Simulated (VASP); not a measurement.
A cell of NaF (rock salt) near equilibrium:

```
CELL_PARAMETERS angstrom
      0.00000     2.34605     2.34605
      2.34605     0.00000     2.34605
      2.34605     2.34605     0.00000
ATOMIC_POSITIONS crystal
  Na 0.00000 0.00000 0.00000
  F  0.50000 0.50000 0.50000
```

Method: PBE GGA, VASP's PBE PAW potentials (set 64) (plane waves; VASP).

```
run               ΔE (meV/atom)   σxx   σyy   σzz  largest shear component, with its sign (GPa)  gap (eV)
----------------  -------------  ----  ----  ----  --------------------------------------------  --------
as it is                    0.0  0.04  0.04  0.04                                          0.00      6.10
after one change            1.7  0.06  0.00  0.06                                          1.08      6.05
```
Stress is in GPa, positive when the cell is compressed; gaps are those on the k-mesh, and 0.00 means metallic.

Problem. What was changed between the two runs?
(A) isotropic strain of +1.0 %
(B) isotropic strain of -4.0 %
(C) shear strain γ_xz = -4.0 %
(D) isotropic strain of +3.0 %

Solution. C, shear strain γ_xz = -4.0 %

The compound is NaF in the rock salt structure.
